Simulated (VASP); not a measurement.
Given:

```xyz
2
Lattice="0.0000 2.2300 2.2300 2.2300 0.0000 2.2300 2.2300 2.2300 0.0000" Properties=species:S:1:pos:R:3 pbc="T T T"
Ta     0.0000     0.0000     0.0000
C      2.2300     2.2300     2.2300
```

Method: PBE GGA, VASP's PBE PAW potentials (set 64) (plane waves; VASP 6.6.1). Run with 520 eV cut-off, 13×13×13 Γ-centred mesh, Gaussian smearing of 0.20 eV, potentials Ta_pv C.

### Question
Give the stress tensor in GPa (positive for a compressed cell).

### Answer

```
4.16  0.00  0.00
0.00  4.16  0.00
0.00  0.00  4.16
```
The pressure is its mean diagonal, 4.16 GPa.

The compound is TaC in the rock salt structure. The cell was not relaxed at this level. The run is one of a series of settings (ISMEAR = 0, SIGMA = 0.2 against the base run), some of them coarse on purpose. The electron count is odd and the run is not spin-polarised, which forces a metal.
